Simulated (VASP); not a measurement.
# DyTe (Pm-3m) in VASP: further runs, part 2 of 2

VASP 6.6.1.

**3. Single point, PBE+U, collinear spin, ferromagnetic start**

The input, INCAR:

```
SYSTEM = DyTe
ALGO     = Normal         ! electronic algorithm
EDIFF    = 1E-6           ! SCF threshold, eV
ENCUT    = 600            ! plane-wave cutoff, eV
GGA      = PE             ! functional
GGA_COMPAT= .FALSE.      
ISIF     = 2              ! what is computed and relaxed
ISMEAR   = 0              ! smearing method
ISPIN    = 2              ! spin polarisation
LASPH    = .TRUE.         ! aspherical terms in the spheres
LCHARG   = .FALSE.        ! write CHGCAR
LDAU     = .TRUE.         ! DFT+U
LDAUJ    = 0 0          
LDAUL    = 3 -1           ! shell
LDAUPRINT= 1            
LDAUTYPE = 2            
LDAUU    = 3 0            ! U, eV
LMAXMIX  = 6              ! l up to which the mixer works
LORBIT   = 11             ! projections on sites
LREAL    = .FALSE.        ! projectors in reciprocal space
LWAVE    = .FALSE.        ! write WAVECAR
MAGMOM   = 4.84 -0.01     ! initial moments
NBANDS   = 24             ! bands
NELM     = 200            ! most SCF steps
PREC     = Accurate       ! precision mode
SIGMA    = 0.05           ! smearing width, eV
```

The input, KPOINTS:

```
k-points
0
G
  5 5 5
  0 0 0
```

The input, POSCAR:

```
DyTe
1.0
    3.6934089000      0.0000000000      0.0000000000
    0.0000000000      3.6934089000      0.0000000000
    0.0000000000      0.0000000000      3.6934089000
Dy Te
1 1
Direct
    0.0000000000      0.0000000000      0.0000000000
    0.5000000000      0.5000000000      0.5000000000
```

Potentials or basis: VASP PAW PBE potentials, release 64 (Dy, Te).

The run is started by

```
cat potpaw_PBE.64/Dy/POTCAR potpaw_PBE.64/Te/POTCAR > POTCAR
mpirun -np 1 vasp_std > vasp.out
```

OUTCAR:

```text
SYSTEM = DyTe
   EDIFF = 1E-6
   ENCUT = 600
   GGA = PE
   ISIF = 2
   ISMEAR = 0
   ISPIN = 2
   LASPH = .TRUE.
   LORBIT = 11
   LREAL = .FALSE.
   NELM = 200
   PREC = Accurate

 ion  position               nearest neighbor table
   1  0.000  0.000  0.000-   2 3.20   2 3.20   2 3.20   2 3.20   2 3.20   2 3.20   2 3.20   2 3.20

   2  0.500  0.500  0.500-   1 3.20   1 3.20   1 3.20   1 3.20   1 3.20   1 3.20   1 3.20   1 3.20

  LATTYP: Found a simple cubic cell.
 ALAT       =     3.6934089000

  Lattice vectors:

 A1 = (   3.6934089000,   0.0000000000,   0.0000000000)
 A2 = (   0.0000000000,   3.6934089000,   0.0000000000)
 A3 = (   0.0000000000,   0.0000000000,   3.6934089000)

Analysis of symmetry for initial positions (statically):
=====================================================================
 Subroutine PRICEL returns:
 Original cell was already a primitive cell.

 Routine SETGRP: Setting up the symmetry group for a
 simple cubic supercell.

 Subroutine GETGRP returns: Found 48 space group operations
 (whereof 48 operations were pure point group operations)
 out of a pool of 48 trial point group operations.

The static configuration has the point symmetry O_h .

Analysis of symmetry for dynamics (positions and initial velocities):
=====================================================================
 Subroutine PRICEL returns:
 Original cell was already a primitive cell.

 Routine SETGRP: Setting up the symmetry group for a
 simple cubic supercell.

 Subroutine GETGRP returns: Found 48 space group operations
 (whereof 48 operations were pure point group operations)
 out of a pool of 48 trial point group operations.

The dynamic configuration has the point symmetry O_h .

Analysis of structural, dynamic, and magnetic symmetry:
=====================================================================
 Subroutine PRICEL returns:
 Original cell was already a primitive cell.

 Routine SETGRP: Setting up the symmetry group for a
 simple cubic supercell.

 Subroutine GETGRP returns: Found 48 space group operations
 (whereof 48 operations were pure point group operations)
 out of a pool of 48 trial point group operations.

The overall configuration has the point symmetry O_h .

[... 154 lines left out ...]
  o =  0.0020  v =  0.0000  0.0000  0.0000  0.0000  0.0000  0.0000  0.0000 -0.0000 -0.0000  0.0000  0.0000  0.6144 -0.6293  0.4759      0.0000  0.0000  0.0000  0.0000  0.0000  0.0000  0.0000  0.0000  0.0000  0.0000  0.0000  0.0000  0.0000  0.0000
  o =  0.0164  v =  0.0000  0.0000  0.0000  0.0000  0.0000  0.0000  0.0000 -0.0000 -1.0000  0.0000  0.0000 -0.0000 -0.0000 -0.0000      0.0000  0.0000  0.0000  0.0000  0.0000  0.0000  0.0000  0.0000  0.0000  0.0000  0.0000  0.0000  0.0000  0.0000
  o =  0.8440  v =  0.0000  0.0000  0.0000  0.0000  0.0000  0.0000  0.0000  0.0000 -0.0000 -0.0000 -1.0000  0.0044 -0.0000 -0.0056      0.0000  0.0000  0.0000  0.0000  0.0000  0.0000  0.0000  0.0000  0.0000  0.0000  0.0000  0.0000  0.0000  0.0000
  o =  0.8440  v =  0.0000  0.0000  0.0000  0.0000  0.0000  0.0000  0.0000 -0.0000 -0.0000 -0.0000  0.0071  0.6124 -0.0000 -0.7905      0.0000  0.0000  0.0000  0.0000  0.0000  0.0000  0.0000  0.0000  0.0000  0.0000  0.0000  0.0000  0.0000  0.0000
  o =  0.8440  v =  0.0000  0.0000  0.0000  0.0000  0.0000  0.0000  0.0000  0.7906 -0.0000  0.6124  0.0000  0.0000 -0.0000 -0.0000      0.0000  0.0000  0.0000  0.0000  0.0000  0.0000  0.0000  0.0000  0.0000  0.0000  0.0000  0.0000  0.0000  0.0000
  o =  0.9878  v =  0.7906 -0.0000  0.6124  0.0021  0.0006 -0.0000 -0.0008  0.0000  0.0000  0.0000  0.0000  0.0000  0.0000  0.0000      0.0000  0.0000  0.0000  0.0000  0.0000  0.0000  0.0000  0.0000  0.0000  0.0000  0.0000  0.0000  0.0000  0.0000
  o =  0.9878  v =  0.0015  0.0000  0.0012 -0.4911 -0.5334 -0.0000  0.6887  0.0000  0.0000  0.0000  0.0000  0.0000  0.0000  0.0000      0.0000  0.0000  0.0000  0.0000  0.0000  0.0000  0.0000  0.0000  0.0000  0.0000  0.0000  0.0000  0.0000  0.0000
  o =  0.9878  v = -0.0011 -0.0000 -0.0008  0.8711 -0.3007  0.0000  0.3882  0.0000  0.0000  0.0000  0.0000  0.0000  0.0000  0.0000      0.0000  0.0000  0.0000  0.0000  0.0000  0.0000  0.0000  0.0000  0.0000  0.0000  0.0000  0.0000  0.0000  0.0000
  o =  0.9915  v =  0.0009  0.0000 -0.0012  0.0000 -0.0239 -0.9995 -0.0185  0.0000  0.0000  0.0000  0.0000  0.0000  0.0000  0.0000      0.0000  0.0000  0.0000  0.0000  0.0000  0.0000  0.0000  0.0000  0.0000  0.0000  0.0000  0.0000  0.0000  0.0000
  o =  0.9915  v =  0.6124  0.0000 -0.7906  0.0000 -0.0021  0.0015 -0.0016  0.0000  0.0000  0.0000  0.0000  0.0000  0.0000  0.0000      0.0000  0.0000  0.0000  0.0000  0.0000  0.0000  0.0000  0.0000  0.0000  0.0000  0.0000  0.0000  0.0000  0.0000
  o =  0.9915  v = -0.0016  0.0000  0.0021  0.0000 -0.7902  0.0302 -0.6121  0.0000  0.0000  0.0000  0.0000  0.0000  0.0000  0.0000      0.0000  0.0000  0.0000  0.0000  0.0000  0.0000  0.0000  0.0000  0.0000  0.0000  0.0000  0.0000  0.0000  0.0000
  o =  0.9960  v = -0.0000  1.0000  0.0000  0.0000  0.0000  0.0000  0.0000  0.0000  0.0000  0.0000  0.0000  0.0000  0.0000  0.0000      0.0000  0.0000  0.0000  0.0000  0.0000  0.0000  0.0000  0.0000  0.0000  0.0000  0.0000  0.0000  0.0000  0.0000

 number of electron      26.0000014 magnetization       4.3200893

 Free energy of the ion-electron system (eV)
  ---------------------------------------------------
  ext. energy  EPLUGINS =         0.00000000
  ---------------------------------------------------
  free energy    TOTEN  =       -12.26601011 eV

  energy without entropy =      -12.26146486  energy(sigma->0) =      -12.26373748

 E-fermi :   7.1527     XC(G=0): -10.8271

 val. band max:        7.1446489975   @ k =   0.4000   0.4000   0.0000
 cond. band min:       7.2691326267   @ k =   0.2000   0.2000   0.0000
 fundamental gap:      0.1244836292
 Fermi energy:         7.1527325497

 spin component 1

 k-point     1 :       0.0000    0.0000    0.0000
  band No.  band energies     occupation
      1     -39.4553      1.00000
      2     -15.3761      1.00000
      3     -15.3761      1.00000
      4     -15.3761      1.00000
      5      -5.8756      1.00000
      6       2.9459      1.00000
[... 259 lines left out ...]
     23      14.7436      0.00000
     24      16.4115      0.00000
 Fermi energy:         7.1527325497

 spin component 2

 k-point     1 :       0.0000    0.0000    0.0000
  band No.  band energies     occupation
      1     -37.5193      1.00000
      2     -14.0149      1.00000
      3     -14.0149      1.00000
      4     -14.0149      1.00000
      5      -5.8680      1.00000
      6       5.6820      1.00000
[... 259 lines left out ...]
     23      15.2642      0.00000
     24      16.8379      0.00000

------------------------ aborting loop because EDIFF is reached ----------------------------------------

  FORCE on cell =-STRESS in cart. coord.  units (eV):
  Direction    XX          YY          ZZ          XY          YZ          ZX
  --------------------------------------------------------------------------------------
  -------------------------------------------------------------------------------------
  Total        3.0031687      3.0031687      3.0031687      0.0000000     -0.0000000     -0.0000000
  in kB       95.5010470     95.5010470     95.5010470      0.0000000     -0.0000000     -0.0000000
  external PRESSURE =      95.5010470 kB  Pullay stress =       0.0000000 kB

 VOLUME and BASIS-vectors are now :
 -----------------------------------------------------------------------------
  energy-cutoff  :      600.00
  volume of cell :       50.38
      direct lattice vectors                 reciprocal lattice vectors
     3.693408900  0.000000000  0.000000000     0.270752583  0.000000000  0.000000000
     0.000000000  3.693408900  0.000000000     0.000000000  0.270752583  0.000000000
     0.000000000  0.000000000  3.693408900     0.000000000  0.000000000  0.270752583

 POSITION                                       TOTAL-FORCE (eV/Angst)
 -----------------------------------------------------------------------------------
      0.00000      0.00000      0.00000         0.000000      0.000000      0.000000
      1.84670      1.84670      1.84670         0.000000      0.000000      0.000000
 -----------------------------------------------------------------------------------
    total drift:                                0.000000     -0.000000     -0.000000

  FREE ENERGIE OF THE ION-ELECTRON SYSTEM (eV)
  ---------------------------------------------------
  free  energy   TOTEN  =       -12.2660101095 eV

  energy  without entropy=      -12.2614648552  energy(sigma->0) =      -12.26373748

 total charge

# of ion       s       p       d       f       tot
--------------------------------------------------
    1        2.082   5.859   0.472   9.480  17.894
    2        1.347   2.158   0.038   0.000   3.543
--------------------------------------------------
tot          3.429   8.017   0.511   9.480  21.437

 magnetization (x)

# of ion       s       p       d       f       tot
--------------------------------------------------
    1       -0.001  -0.063  -0.004   4.377   4.309
    2       -0.000  -0.002  -0.003   0.000  -0.006
--------------------------------------------------
tot         -0.002  -0.065  -0.008   4.377   4.303
```

Wall time 72 s (1 thread of Intel Xeon 8481C, shared host); peak memory 0.21 GiB.

Results:

| Property | Result |
| --- | --- |
| Free energy | -12.2660 eV |
| Pressure | 9.6 GPa |
| Net moment | 4.32 μB per cell |
| Site moments | Dy +4.31; Te -0.01 μB |
| Valence electrons inside the program's atomic spheres | Dy 17.89; Te 3.54 |

Levels at points of the mesh, in eV from the Fermi level:
Spin up:
```tsv
k point	band 12	band 13	band 14	band 15	band 16	band 17	band 18	band 19
(0.00, 0.00, 0.00)	-3.21	-0.98	-0.98	-0.98	-0.75	-0.75	2.44	3.86
```
Spin down:
```
           k point  band 8  band 9  band 10  band 11  band 12  band 13  band 14  band 15
(0.00, 0.00, 0.00)   -1.47   -0.76    -0.76     0.35     0.35     0.35     2.21     2.54
```

Eigenvalues of the final occupation matrices:
```tsv
site	spin	trace	eigenvalues
site 1 f	1	6.93	0.99 0.99 0.99 0.99 0.99 0.99 1.00
site 1 f	2	2.55	0.00 0.00 0.00 0.02 0.84 0.84 0.84
```

Caveat: the magnetic or orbital state may not be the lowest; the cell stands under pressure; spin-orbit coupling is left out, which moves the levels of the heavy elements. The state reached can hang on the start; a lower one may exist.
